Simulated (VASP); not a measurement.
Consider the following.

```xyz
6
Lattice="3.1872 0.0000 0.0000 0.0000 3.1872 0.0000 0.0000 0.0000 24.6906" Properties=species:S:1:pos:R:3 pbc="T T T"
W      1.5936     0.0000     8.3613
W      0.0000     1.5936     9.9549
W      1.5936     0.0000    11.5485
W      0.0000     1.5936    13.1421
W      1.5936     0.0000    14.7357
W      0.0000     1.5936    16.3292
```

Calculation: PBE GGA, VASP's PBE PAW potentials (set 64) (plane waves; VASP 6.6.1). Settings: PREC = Normal, EDIFF = 1E-5, 400 eV cut-off, 9×9×1 Γ-centred mesh, first-order Methfessel-Paxton smearing of 0.10 eV, potentials W_sv.

Problem. The ions are relaxed. What does this cell relax into?

Solution. 
```xyz
6
Lattice="3.1872 0.0000 0.0000 0.0000 3.1872 0.0000 0.0000 0.0000 24.6906" Properties=species:S:1:pos:R:3 pbc="T T T"
W      1.5936     0.0000     8.5265
W      0.0000     1.5936     9.9276
W      1.5936     0.0000    11.5706
W      0.0000     1.5936    13.1200
W      1.5936     0.0000    14.7630
W      0.0000     1.5936    16.1640
```

Problem. How much energy does the relaxation gain?

Solution. The energy (σ→0) changes by -62.8 meV/atom, in 8 ionic steps.

```
step  E(σ→0) (eV)  max force (eV/Å)  pressure (GPa)  volume (Å³)
----  -----------  ----------------  --------------  -----------
1        -72.2734             1.786           -5.37       250.81
2        -72.6025             0.464           -3.46       250.81
3        -72.6059             0.330           -3.22       250.81
4        -72.6252             0.280           -2.78       250.81
5        -72.6457             0.166           -1.83       250.81
6        -72.6464             0.224           -1.61       250.81
7        -72.6502             0.037           -1.51       250.81
8        -72.6503             0.004           -1.52       250.81
```

The cell is a thin slab with vacuum, built from W (bcc): (100) face.
